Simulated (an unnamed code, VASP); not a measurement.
# Ni (Ni(111) film of 2 layers) in two plane-wave programs, part 2 of 2

Aim: how closely do two programs agree when they are given the same cell, functional and k mesh? The cell is taken from a series of runs on this material, whose earlier steps may have relaxed, scaled, displaced or heated it; both programs get it as it stands.

VASP 6.6.1 and the unnamed code.

So far. Step 3 (VASP: single point, PBE): The run ends at a pressure of -3.31 GPa, with forces up to 0.30 eV/Å.

## (4) Side by side

Known differences besides the potentials themselves: VASP starts from the moments at which the unnamed code ended; the unnamed code cuts the interaction across the vacuum, VASP repeats the sheet with a dipole correction (LDIPOL); the data sets hold 36 valence electrons in the unnamed code (on its default PAW (the set named soft_2) files) and 20 in VASP; the cutoff is 420 eV in the unnamed code and 520 eV in VASP; site moments are counted in spheres of each program's own size. Total energies have different zeros and are not compared.

Both answers:

| quantity | unnamed code | VASP | difference |
| --- | --- | --- | --- |
| total moment (μB) | 1.32 | 1.29 | +0.03 |
| moment on Ni1 (μB) | 0.71 | 0.66 | +0.04 |
| moment on Ni2 (μB) | 0.71 | 0.66 | +0.04 |

Forces (eV/Å; atoms numbered as in POSCAR):

| atom | unnamed code x, y, z | VASP x, y, z |
| --- | --- | --- |
| Ni1 | 0.000, 0.000, 0.295 | 0.000, 0.000, 0.299 |
| Ni2 | 0.000, 0.000, -0.295 | 0.000, 0.000, -0.299 |

The forces differ by 2.4 meV/Å r.m.s., which is 1.4 % of the r.m.s. force of 0.173 eV/Å (both taken over all components). Where the cell holds vacuum, a pressure given here is an average over it and none of the material.

## (5) the unnamed code: zone-centre phonons, PBE

Second derivatives magnify differences that forces hide, and they need a tight electronic threshold.

The cell is taken from a series of runs on this material, whose earlier steps may have relaxed, scaled, displaced or heated it; both programs get it as it stands.

Input file input.yaml:

```yaml
crystal:
  lattice:
    - [2.425417036, 0.0, 0.0]
    - [-1.212708518, 2.1004727679, 0.0]
    - [0.0, 0.0, 27.8645450283]
  atoms:
    - { symbol: Ni, position: [0.0, 0.0, 0.197748515], spin: 0.84 }
    - { symbol: Ni, position: [0.3333333333, 0.6666666667, 0.269952285], spin: 0.84 }
  periodic: [true, true, false]
kpoints:
  mp_grid: { grid: [8, 8, 1] }
hamiltonian:
  xc: pbe
scf:
  occupations: { method: gaussian, width: 0.15 }
output:
  eigenvalues: true
  populations: true
magnetization:
  spin_polarized: true
phonons:
  method: dfpt
  qmesh: [2, 2, 1]
  temperatures: { t_max: 1000, t_step: 50 }
  qpath:
    path:
      - [0.0, 0.0, 0.0]
      - [0.5, 0.0, 0.0]
      - [0.33333333, 0.33333333, 0.0]
      - [0.0, 0.0, 0.0]
    npoints: 10
  electrical_resistivity:
    mesh: [12, 12, 1]
    temperatures: [20.0, 50.0, 77.0, 100.0, 150.0, 200.0, 300.0, 400.0, 600.0, 800.0]
  electron_occupations: "off"
```

On the command line:

```sh
$ dft run input.yaml --threads 4 --pin off --max-ram 16384MiB --backend cpu --events-out ev --progress --plain --runs-dir out
```

Numbers of over 12 decimals in the logs are rounded to 6 here.

What it wrote:

```text
[...]
vibrations of 4 cells: unjudged by the run; compare a larger repeat
  the changes of the potential over all sites missed a rigid shift's by 0.22 % (the site terms' by 0.00 %)
  between the force constants' wavevectors the phonons are obtained by Fourier interpolation alone: phonons.electron_occupations is off
--- Löwdin populations: 2 sites ---
  site symbol       q [e]    m [muB]
     0     Ni     17.7937     0.7904
     1     Ni     17.7937     0.7904
  spilling = 0.011462 (of n_electrons = 36.000000)
```

Wall time 1.8 min (4 threads of Arm Neoverse V1, shared host); peak memory 1.6 GiB.

## (6) VASP: zone-centre phonons, PBE

The same cell, functional, mesh and smearing now go to VASP, with its own data sets.

Input file INCAR:

```
SYSTEM = Ni
PREC = Accurate
ENCUT = 600
EDIFF = 1E-08
NELM = 200
ISMEAR = 0
SIGMA = 0.15
LREAL = .FALSE.
ALGO = Normal
GGA = PE
NBANDS = 18
ISPIN = 2
MAGMOM = 0.8 0.8
LASPH = .TRUE.
LMAXMIX = 4
LORBIT = 11
LWAVE = .FALSE.
LCHARG = .FALSE.
ISIF = 2
IBRION = 8
GGA_COMPAT = .FALSE.
NELMDL = -8
```

Input file POSCAR:

```
Ni
1.0
    2.4254170360      0.0000000000      0.0000000000
   -1.2127085180      2.1004727679      0.0000000000
    0.0000000000      0.0000000000     27.8645450283
Ni
2
Direct
    0.9999999999      1.0000000000      0.1977485150
    0.3333333333      0.6666666666      0.2699522850
```

Input file KPOINTS:

```
Automatic mesh
0
Gamma
8 8 1
0 0 0
```

The projector-augmented-wave data sets are Ni (PBE family, release 64).

On the command line:

```sh
$ mpirun -np 1 vasp_std
```

What it wrote:

```text
[... set-up lines as in an earlier step ...]
 entering main loop
       N       E                     dE             d eps       ncg     rms          rms(c)
DAV:   1     0.114267944125E+03    0.11427E+03   -0.82432E+03   720   0.100E+03
DAV:   2    -0.687720308026E+01   -0.12115E+03   -0.11489E+03   742   0.224E+02
DAV:   3    -0.113937687887E+02   -0.45166E+01   -0.44759E+01   838   0.589E+01
DAV:   4    -0.114491896661E+02   -0.55421E-01   -0.55411E-01   958   0.707E+00
[...]
DAV:  38    -0.973518242447E+01   -0.12141E-06   -0.35501E-10   642   0.380E-05    0.428E-06
DAV:  39    -0.973518244604E+01   -0.21572E-07   -0.33984E-11   676   0.206E-05    0.215E-06
DAV:  40    -0.973518245475E+01   -0.87098E-08    0.13064E-12   612   0.116E-05
   1 F= -.97351825E+01 E0= -.97131225E+01  d E =-.441200E-01  mag=     1.4740
 Linear response reoptimize wavefunctions to high precision
DAV:   1    -0.973518245870E+01   -0.39504E-08    0.10383E-12   590   0.964E-06
DAV:   2    -0.973518245866E+01    0.47294E-10    0.11784E-11   604   0.275E-06
 Linear response DOF=           2
[...]
RMM:  15    -0.172492865646E+00    0.21203E-06   -0.60923E-09  4588   0.385E-05    0.893E-06
RMM:  16    -0.172492841788E+00    0.23857E-07    0.82505E-09  4646   0.211E-05    0.888E-06
RMM:  17    -0.172492835974E+00    0.58142E-08    0.61716E-09  4612   0.142E-05    0.465E-06
 first order change of Fermi-energy   0.41418E-03
 force on displaced ion       1 direction 1 :  -1.012   0.000   0.000
 Linear response progress:
  Degree of freedom:   2/  2
       N       E                     dE             d eps       ncg     rms          rms(c)
RMM:   1    -0.219634770678E+00   -0.21963E+00   -0.12057E-01  1176   0.274E+00
RMM:   2    -0.216764489167E+00    0.28703E-02   -0.32569E-03   967   0.785E-01    0.413E-01
RMM:   3    -0.226056839120E+00   -0.92923E-02   -0.37340E-03  1145   0.789E-01    0.166E+00
RMM:   4    -0.217439559020E+00    0.86173E-02   -0.54725E-03  1162   0.881E-01    0.458E-01
[...]
RMM:  26    -0.217161463533E+00   -0.13114E-07   -0.35147E-10  1344   0.263E-05    0.285E-06
RMM:  27    -0.217161475747E+00   -0.12214E-07   -0.35363E-10  1372   0.215E-05    0.116E-06
RMM:  28    -0.217161483038E+00   -0.72906E-08   -0.26785E-10  1305   0.197E-05    0.640E-07
 first order change of Fermi-energy   0.28055E+00
 force on displaced ion       1 direction 3 :   0.000  -0.000  -5.913
 Linear response finished
```

From OUTCAR (step 6):

```text
  Total        0.0737003      0.0737003     -0.0103828     -0.0000000     -0.0000000      0.0000000
  in kB        0.8318100      0.8318100     -0.1171845     -0.0000000     -0.0000000      0.0000000
  external PRESSURE =       0.5154785 kB  Pullay stress =       0.0000000 kB

 POSITION                                       TOTAL-FORCE (eV/Angst)
 -----------------------------------------------------------------------------------
      2.42542      0.00000      5.51017         0.000000     -0.000000     -0.001695
     -0.00000      1.40032      7.52210         0.000000      0.000000      0.001695
 -----------------------------------------------------------------------------------
    total drift:                               -0.000001      0.000000      0.000010

 magnetization (x)
# of ion       s       p       d       tot
------------------------------------------
    1       -0.005  -0.025   0.782   0.752
    2       -0.005  -0.025   0.782   0.752
--------------------------------------------------
tot         -0.010  -0.050   1.564   1.504

[... 2 further parts left out ...]
```

## (7) Comparison

What differs besides the data sets and the points named for the pairs above, as far as they apply: the unnamed code cuts the interaction across the vacuum, VASP repeats the sheet without a dipole correction; VASP's run holds the zone centre alone; the data sets hold 36 valence electrons in the unnamed code (on its default PAW (the set named soft_2) files) and 20 in VASP; the cutoff is 420 eV in the unnamed code and 600 eV in VASP. Total energies have different zeros and are not compared.

Compared:

| quantity | unnamed code | VASP | difference |
| --- | --- | --- | --- |
| optical mode 1 to 2 (cm⁻¹) | 98.9 | 96.8 | +2.11 % |
| optical mode 3 (cm⁻¹) | 234.5 | 234.1 | +0.17 % |

Modes are paired by rising frequency, not by their patterns, so a pair may set unlike modes beside each other; they are those without the splitting of longitudinal modes. Moments aren't recorded for both runs of this pair, so they may hold unlike magnetic states. Where the cell holds vacuum, a pressure given here is an average over it and none of the material.

## (8) Outcome

| Item | Value |
| --- | --- |
| r.m.s. force difference (single point, PBE) | 2.4 meV/Å |
| r.m.s. difference of the optical zone-centre modes, each program's sorted by frequency (zone-centre phonons, PBE) | 1.7 cm⁻¹ |
| difference in optical mode 1 to 2 (zone-centre phonons, PBE) | +2.1 % |

The r.m.s. force difference is 2.4 meV/Å (single point, PBE), within the 12 meV/Å picked in this series as the mark of a large difference. The data sets hold unlike numbers of valence electrons (36 in the unnamed code and 20 in VASP), so part of the differences may come from the potentials. Among the rows given in per cent, the largest difference of the zone-centre phonons, PBE pair is in optical mode 1 to 2, +2.1 %. How closely two codes agree says nothing of how well the functional describes the real material.

[Lines on the potential files, build, host, timing and source positions are cut from VASP's logs without a mark.]

[Logs are printed without paths, hosts, clocks, repeated set-up lines and the standing remarks that a program may print on its own settings, such as how far it seeks lower states.]

[Hosts, paths, dates, database ids (printed as entryN), source tags and the programs' standing remarks are cut or masked in the printed files.]

[VASP runs that did not converge can be left out without a line of their own.]
